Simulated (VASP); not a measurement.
# SnS2: G0W0 gap of a sheet against vacuum, part 2 of 5

How does the G0W0 gap of a single sheet of SnS2 depend on the vacuum between its repeats?

VASP 6.6.1, plane waves and PAW; the level of theory is named at each step.

So far. Step 2 (Relaxation): At PBE, with these data sets, the largest force is down to 0.0032 eV/Å. The lattice constant was typed and isn't relaxed: the sheet is compressed, by 2.0 N/m.

### 3. Ground state

This step: PBE; plane waves and PAW (Sn_d_GW, S_GW) (VASP 6.6.1).

The orbitals come from a self-consistent PBE run with a tight EDIFF and a narrow smearing. KPOINTS_OPT adds the bands along a path, which shows whether the mesh holds the band edges.

INCAR

```
SYSTEM = SnS2
PREC = Accurate
ENCUT = 300
EDIFF = 1E-08
NELM = 100
ISMEAR = 0
SIGMA = 0.01
LREAL = .FALSE.
ALGO = Normal
GGA = PE
NBANDS = 19
LORBIT = 11
LWAVE = .TRUE.
LCHARG = .FALSE.
KPAR = 8
```

POSCAR

```
SnS2
1.0
    3.6225534800      0.0000000000      0.0000000000
   -1.8112767400      3.1372233402      0.0000000000
    0.0000000000      0.0000000000     11.0000000000
Sn S
1 2
Direct
    0.0000000000      0.0000000000      0.5000000000
    0.3333333333      0.6666666667      0.6368034390
    0.6666666667      0.3333333333      0.3631965610
```

KPOINTS

```
Automatic mesh
0
Gamma
9 9 1
0 0 0
```

KPOINTS_OPT

```
Line mode
12
Line-mode
Reciprocal
  0.00000000   0.00000000   0.00000000 GAMMA
  0.50000000   0.00000000   0.00000000 M

  0.50000000   0.00000000   0.00000000 M
  0.33333333   0.33333333   0.00000000 K

  0.33333333   0.33333333   0.00000000 K
  0.00000000   0.00000000   0.00000000 GAMMA

  0.00000000   0.00000000   0.00000000 GAMMA
  0.00000000   0.00000000   0.50000000 A

  0.00000000   0.00000000   0.50000000 A
  0.50000000   0.00000000   0.50000000 L

  0.50000000   0.00000000   0.50000000 L
  0.33333333   0.33333333   0.50000000 H

  0.33333333   0.33333333   0.50000000 H
  0.00000000   0.00000000   0.50000000 A

  0.50000000   0.00000000   0.50000000 L
  0.50000000   0.00000000   0.00000000 M

  0.33333333   0.33333333   0.00000000 K
  0.33333333   0.33333333   0.50000000 H
```

Potentials, in the order of the species: Sn_d_GW and S_GW (PBE family, release 64).

The run is started by

```sh
$ mpirun -np 8 vasp_std
```

Log:

```text
[banner, memory and clock lines left out]
running    8 mpi-ranks, on    1 nodes
 distrk:  each k-point on    1 cores,    8 groups
 distr:  one band on    1 cores,    1 groups

 POSCAR found type information on POSCAR SnS
 POSCAR found :  2 types and       3 ions
 [... a notice as in an earlier step ...]

 LDA part: xc-table for (Slater+PW92), standard interpolation
 POSCAR, INCAR and KPOINTS ok, starting setup
 FFT: planning ... GRIDC
 FFT: planning ... GRID_SOFT
 FFT: planning ... GRID
 WAVECAR not read
 entering main loop
       N       E                     dE             d eps       ncg     rms          rms(c)
DAV:   1     0.200705106718E+03    0.20071E+03   -0.84414E+03   581   0.306E+03
DAV:   2     0.102235809459E+02   -0.19048E+03   -0.18379E+03   784   0.689E+02
DAV:   3    -0.126520398600E+02   -0.22876E+02   -0.22781E+02   724   0.126E+02
DAV:   4    -0.135599011328E+02   -0.90786E+00   -0.90666E+00   744   0.215E+01
DAV:   5    -0.136792941883E+02   -0.11939E+00   -0.11938E+00   756   0.115E+01    0.879E+00
DAV:   6    -0.131818327153E+02    0.49746E+00   -0.11286E+00   816   0.308E+01    0.548E+00
DAV:   7    -0.131478234301E+02    0.34009E-01   -0.33424E-01   676   0.715E+00    0.155E+00
DAV:   8    -0.131448263767E+02    0.29971E-02   -0.42602E-02   672   0.518E+00    0.156E-01
DAV:   9    -0.131442663716E+02    0.56001E-03   -0.59173E-03   632   0.170E+00    0.467E-02
DAV:  10    -0.131443629305E+02   -0.96559E-04   -0.96729E-04   791   0.198E-01    0.195E-02
DAV:  11    -0.131443666306E+02   -0.37002E-05   -0.66385E-05   676   0.548E-02    0.124E-02
DAV:  12    -0.131444005834E+02   -0.33953E-04   -0.39082E-05   538   0.634E-02    0.905E-03
DAV:  13    -0.131444318147E+02   -0.31231E-04   -0.14266E-05   686   0.705E-02    0.120E-02
DAV:  14    -0.131444531014E+02   -0.21287E-04   -0.10725E-05   570   0.326E-02    0.269E-03
DAV:  15    -0.131444547776E+02   -0.16761E-05   -0.14197E-06   704   0.170E-02    0.102E-03
DAV:  16    -0.131444548675E+02   -0.89875E-07   -0.37905E-07   668   0.651E-03    0.403E-04
DAV:  17    -0.131444550294E+02   -0.16190E-06   -0.47746E-08   554   0.173E-03    0.151E-04
DAV:  18    -0.131444550099E+02    0.19421E-07   -0.32855E-09   525   0.807E-04    0.265E-05
DAV:  19    -0.131444550026E+02    0.73310E-08   -0.81858E-10   400   0.331E-04
   1 F= -.13144455E+02 E0= -.13144455E+02  d E =-.271484E-66
 Start KPOINTS_OPT (optional k-point list driver)
k-point batch [1-12\108]
       N       E                     dE             ncg
DAV:   1    -0.108489499137E+04   -0.47395E+04      552
DAV:   2    -0.338814561153E+04   -0.23033E+04      816
DAV:   3    -0.368804992705E+04   -0.29990E+03      746
DAV:   4    -0.369854235906E+04   -0.10492E+02      704
DAV:   5    -0.370023317143E+04   -0.16908E+01      858
DAV:   6    -0.370024946244E+04   -0.16291E-01      687
DAV:   7    -0.370025068335E+04   -0.12209E-02      824
DAV:   8    -0.370025071354E+04   -0.30187E-04      688
DAV:   9    -0.370025071608E+04   -0.25490E-05      768
DAV:  10    -0.370025071614E+04   -0.58810E-07      680
DAV:  11    -0.370025071615E+04   -0.35720E-08      488
[...]
k-point batch [97-108\108]
       N       E                     dE             ncg
DAV:   1    -0.145152094827E+04   -0.10215E+05      601
DAV:   2    -0.357236528015E+04   -0.21208E+04      773
DAV:   3    -0.380897566774E+04   -0.23661E+03      800
DAV:   4    -0.381640380121E+04   -0.74281E+01      680
DAV:   5    -0.381789041273E+04   -0.14866E+01      834
DAV:   6    -0.381790216551E+04   -0.11753E-01      680
DAV:   7    -0.381790295762E+04   -0.79211E-03      784
DAV:   8    -0.381790297022E+04   -0.12603E-04      672
DAV:   9    -0.381790297149E+04   -0.12715E-05      800
DAV:  10    -0.381790297152E+04   -0.24339E-07      680
DAV:  11    -0.381790297152E+04   -0.68940E-09      514
 writing wavefunctions
```

Wall time 39 s (8 MPI ranks of AMD EPYC 7R43, shared host); peak memory 1.3 GiB.

OUTCAR, selected parts (step 3):

```text
The static configuration has the point symmetry D_3d.

 Found     12 irreducible k-points:

   k-points           NKPTS =     12   k-points in BZ     NKDIM =     12   number of bands    NBANDS=     19

   dimension x,y,z NGX =    20 NGY =   20 NGZ =   64
   dimension x,y,z NGXF=    40 NGYF=   40 NGZF=  128

   ENCUT  =  300.0 eV  22.05 Ry    4.70 a.u.   5.12  5.12 15.53*2*pi/ulx,y,z

   NELECT =      26.0000    total number of electrons

 E-fermi :  -0.9325

 k-point     1 :       0.0000    0.0000    0.0000
  band No.  band energies     occupation
    ...
      9      -2.1236      2.00000
     10      -1.5028      2.00000
     11      -1.5028      2.00000
     12      -1.1208      2.00000
     13      -1.1208      2.00000
     14       1.4457      0.00000
     15       2.8904      0.00000
     16       4.4751      0.00000
     17       4.4751      0.00000
     18       4.9644      0.00000
    ...

 k-point     2 :       0.1111    0.0000    0.0000
  band No.  band energies     occupation
    ...
      9      -2.4441      2.00000
     10      -2.0491      2.00000
     11      -1.8573      2.00000
     12      -1.6647      2.00000
     13      -1.0532      2.00000
     14       1.8719      0.00000
     15       3.4875      0.00000
     16       4.2314      0.00000
     17       4.7624      0.00000
     18       5.3691      0.00000
    ...

  Total        1.1762596      1.1762596     -0.2532134     -0.0000000      0.0000000      0.0000000
  in kB       15.0751226     15.0751226     -3.2452210     -0.0000000      0.0000000      0.0000000
  external PRESSURE =       8.9683414 kB  Pullay stress =       0.0000000 kB

  energy-cutoff  :      300.00
  volume of cell :      125.01
      direct lattice vectors                 reciprocal lattice vectors
     3.622553480  0.000000000  0.000000000     0.276048375  0.159376603  0.000000000
    -1.811276740  3.137223340  0.000000000     0.000000000  0.318753207  0.000000000
     0.000000000  0.000000000 11.000000000     0.000000000  0.000000000  0.090909091

 POSITION                                       TOTAL-FORCE (eV/Angst)
 -----------------------------------------------------------------------------------
      0.00000      0.00000      5.50000         0.000000      0.000000      0.000000
     -0.00000      2.09148      7.00484        -0.000000      0.000000      0.011553
      1.81128      1.04574      3.99516         0.000000     -0.000000     -0.011553
 -----------------------------------------------------------------------------------
    total drift:                               -0.000000      0.000000     -0.000000

  FREE ENERGIE OF THE ION-ELECTRON SYSTEM (eV)
  ---------------------------------------------------
  free  energy   TOTEN  =       -13.1444550026 eV

  energy  without entropy=      -13.1444550026  energy(sigma->0) =      -13.14445500

 total charge
# of ion       s       p       d       f       tot
--------------------------------------------------
    1        0.975   0.973  10.233   0.051  12.233
    2        1.364   2.309   0.029   0.000   3.703
    3        1.364   2.309   0.029   0.000   3.703
--------------------------------------------------
tot          3.704   5.591  10.291   0.051  19.638

[... 2 parts as in an earlier step ...]

[... 7 further parts left out ...]
```

Numbers from this step:

| Item | Value |
| --- | --- |
| free energy (TOTEN) | -13.14 eV |
| Fermi energy | -0.9325 eV |
| least gap on mesh and path | 1.511 eV |
| least direct gap on mesh and path | 1.817 eV |

The highest empty bands on the path are converged less tightly, to about 0.1 eV. Electronic bands along the path, in eV, zero at the valence-band top; v1 is the highest filled band, c1 the lowest empty one:

| point | v4 | v3 | v2 | v1 | c1 | c2 | c3 | c4 |
| --- | --- | --- | --- | --- | --- | --- | --- | --- |
| Γ | -0.45 | -0.45 | -0.07 | -0.07 | 2.50 | 3.94 | 5.53 | 5.53 |
| 0.45 of the way | -1.65 | -1.42 | -0.82 | -0.07 | 2.75 | 4.86 | 6.08 | 6.36 |
| M | -2.21 | -2.20 | -0.65 | -0.31 | 1.51 | 4.72 | 6.13 | 6.17 |
| 0.45 of the way | -2.98 | -2.40 | -0.79 | -0.61 | 2.18 | 5.57 | 6.09 | 6.47 |
| K | -3.66 | -3.27 | -0.79 | -0.79 | 2.55 | 5.93 | 5.93 | 7.54 |
| 0.55 of the way | -2.63 | -1.22 | -0.76 | -0.48 | 2.96 | 5.57 | 5.63 | 6.28 |
| Γ | -0.45 | -0.45 | -0.07 | -0.07 | 2.50 | 3.94 | 5.53 | 5.53 |
| 0.55 of the way | -0.45 | -0.45 | -0.07 | -0.07 | 2.51 | 3.94 | 5.53 | 5.53 |
| A | -0.45 | -0.45 | -0.07 | -0.07 | 2.52 | 3.94 | 5.53 | 5.53 |
| 0.55 of the way | -1.95 | -1.64 | -0.75 | -0.12 | 2.45 | 4.95 | 6.09 | 6.49 |
| L | -2.21 | -2.20 | -0.65 | -0.31 | 1.51 | 4.72 | 6.11 | 6.16 |
| 0.55 of the way | -3.18 | -2.53 | -0.87 | -0.62 | 2.33 | 5.74 | 5.98 | 6.66 |
| H | -3.66 | -3.27 | -0.79 | -0.79 | 2.55 | 5.92 | 5.92 | 7.53 |
| 0.45 of the way | -2.87 | -1.53 | -1.00 | -0.43 | 2.85 | 5.55 | 6.00 | 6.43 |
| A | -0.45 | -0.45 | -0.07 | -0.07 | 2.52 | 3.94 | 5.53 | 5.53 |
| jump to L | -2.21 | -2.20 | -0.65 | -0.31 | 1.51 | 4.72 | 6.11 | 6.16 |
| 0.45 of the way | -2.21 | -2.20 | -0.65 | -0.31 | 1.51 | 4.72 | 6.12 | 6.17 |
| M | -2.21 | -2.20 | -0.65 | -0.31 | 1.51 | 4.72 | 6.13 | 6.17 |
| jump to K | -3.66 | -3.27 | -0.79 | -0.79 | 2.55 | 5.93 | 5.93 | 7.54 |
| 0.55 of the way | -3.66 | -3.27 | -0.79 | -0.79 | 2.55 | 5.92 | 5.92 | 7.54 |
| H | -3.66 | -3.27 | -0.79 | -0.79 | 2.55 | 5.92 | 5.92 | 7.53 |

The electronic bands as a text plot (rows in eV, shown from -6.9 to 5.5 only):

```
    5.3 |+++       +         ++++++++++       +     ++  ++++
    4.7 |  ++++++++           ++      ++++++++           ++ +++
    4.2 |++                     +   ++
    3.7 |                        +++                       +
    3.2 |  ++               +++       +                +++
    2.7 |++  +       +++++++   +++++++ ++       +++++++   ++   ++
    2.1 |     +    ++                    +    ++
    1.6 |      ++++                       ++++              +++
    1.1 |
    0.6 |
    0.1 |******                ***********                **
   -0.4 |**   ******** ***************   ******** *************
   -1.0 |*****      *********************      *************   **
   -1.5 |  ***             *  *       ***             *  *
   -2.0 |    ******       *  **         ******       *  **  ***
   -2.5 |   *      **   **  **               ***   **  **
   -3.0 |           **** ****          *       **** ****       **
   -3.6 |    **      **** **            **      **** **        **
   -4.1 |      **  ***  **                *   ***  **
   -4.6 |        **                        ***              ***
   -5.1 |****                ***********                ****
   -5.6 |    **            **           **            **
   -6.2 |      *          *               *          *
   -6.7 |       **********                 **********       *****
         Γ       M    K          Γ A        L    H        A|LM|KH
```

The cell has a gap of 1.51 eV on mesh and path; the in-plane stress times the cell height is +1.7 N/m (compression positive), so the typed lattice constant isn't this level's equilibrium. Spin-orbit coupling is left out, which can shift or reorder these edges.

### 4. Empty bands, box 11 Å

The next step needs empty bands that the ground-state run didn't converge, so the Hamiltonian is diagonalised exactly for NBANDS bands, in a single step. LOPTICS writes the k-derivatives of the orbitals (WAVEDER), which give the long-wavelength limit of the screening.

INCAR

```
SYSTEM = SnS2
PREC = Accurate
ENCUT = 300
ISMEAR = 0
SIGMA = 0.01
LREAL = .FALSE.
GGA = PE
NBANDS = 248
ALGO = Exact
NELM = 1
LWAVE = .TRUE.
LCHARG = .FALSE.
LOPTICS = .TRUE.
NEDOS = 1000
CSHIFT = 0.1
```

POSCAR is that of step 3.

KPOINTS is that of step 3.

The run is started by

```sh
$ mpirun -np 8 vasp_std
```

Log:

```text
[banner, memory and clock lines left out]
running    8 mpi-ranks, on    1 nodes
 distrk:  each k-point on    8 cores,    1 groups
 distr:  one band on    1 cores,    8 groups

 POSCAR found type information on POSCAR SnS
 POSCAR found :  2 types and       3 ions
 [... a notice as in an earlier step ...]

 LDA part: xc-table for (Slater+PW92), standard interpolation
 found WAVECAR, reading the header
  number of bands has changed, file:    19 present:   248
  trying to continue reading WAVECAR, but it might fail
 POSCAR, INCAR and KPOINTS ok, starting setup
 FFT: planning ... GRIDC
 FFT: planning ... GRID_SOFT
 FFT: planning ... GRID
 reading WAVECAR
 random initialization beyond band           19
 the WAVECAR file was read successfully
 initial charge from wavefunction
 entering main loop
       N       E                     dE             d eps       ncg     rms          rms(c)
DIA:   1    -0.131444550002E+02   -0.13144E+02    0.00000E+00     0   0.000E+00
   1 F= -.13144455E+02 E0= -.13144455E+02  d E =-.314538E-68
 writing wavefunctions
 optical routines
 imaginary and real dielectric function
 recalculating local potential from charge density
 direction            1
 direction            2
 direction            3
```

The job ended after 30 s (8 MPI ranks; peak memory 1.6 GiB; 3.8 min of CPU time).

OUTCAR, selected parts (step 4):

```text
The static configuration has the point symmetry D_3d.

 Found     12 irreducible k-points:

   k-points           NKPTS =     12   k-points in BZ     NKDIM =     12   number of bands    NBANDS=    248

   NELECT =      26.0000    total number of electrons

 E-fermi :  -0.9307

 k-point     3 :       0.2222    0.0000    0.0000
  band No.  band energies     occupation
    ...
      9      -3.8580      2.00000
     10      -2.6640      2.00000
     11      -2.4454      2.00000
     12      -1.8771      2.00000
     13      -1.1139      2.00000
     14       1.7234      0.00000
     15       3.7918      0.00000
     16       4.9966      0.00000
     17       5.2860      0.00000
     18       5.7570      0.00000
    ...

  Total        1.1765547      1.1765547     -0.2528716      0.0000000     -0.0000000      0.0000000
  in kB       15.0789045     15.0789045     -3.2408409      0.0000000     -0.0000000      0.0000000
  external PRESSURE =       8.9723227 kB  Pullay stress =       0.0000000 kB

 POSITION                                       TOTAL-FORCE (eV/Angst)
 -----------------------------------------------------------------------------------
      0.00000      0.00000      5.50000        -0.000000      0.000000     -0.000000
     -0.00000      2.09148      7.00484        -0.000000      0.000000      0.011562
      1.81128      1.04574      3.99516         0.000000     -0.000000     -0.011562
 -----------------------------------------------------------------------------------
    total drift:                               -0.000000     -0.000000     -0.000000

  FREE ENERGIE OF THE ION-ELECTRON SYSTEM (eV)
  ---------------------------------------------------
  free  energy   TOTEN  =       -13.1444550002 eV

  energy  without entropy=      -13.1444550002  energy(sigma->0) =      -13.14445500

 plasma frequency squared (from intraband transitions) (eV^2)
  --------------------------------------------------------------------------------------
       0.000       0.000      -0.000
       0.000       0.000       0.000
       0.000       0.000       0.000

[... 13 parts as in an earlier step ...]
```

The gap is read on the k-mesh alone, so it is an upper bound where the band edges lie off the mesh.

This step gave:

- gap on the k-mesh: 1.574 eV
- least direct gap on the k-mesh: 1.867 eV

WAVECAR now holds 248 bands for 26 electrons.

[end of part 2 of 5]

[Lines on the potential files, build, host, timing and source positions are cut from VASP's logs without a mark.]

[Logs are printed without paths, hosts, clocks, repeated set-up lines and the standing remarks that a program may print on its own settings, such as how far it seeks lower states.]

[Hosts, paths, dates, database ids (printed as entryN), source tags and the programs' standing remarks are cut or masked in the printed files.]

[Pressures printed for these runs are not shown converged in the cutoff: they can be off by several GPa and have the wrong sign.]

[In band tables of VASP the shares of atoms and orbitals are scaled to a sum of 1 inside the atoms' spheres.]
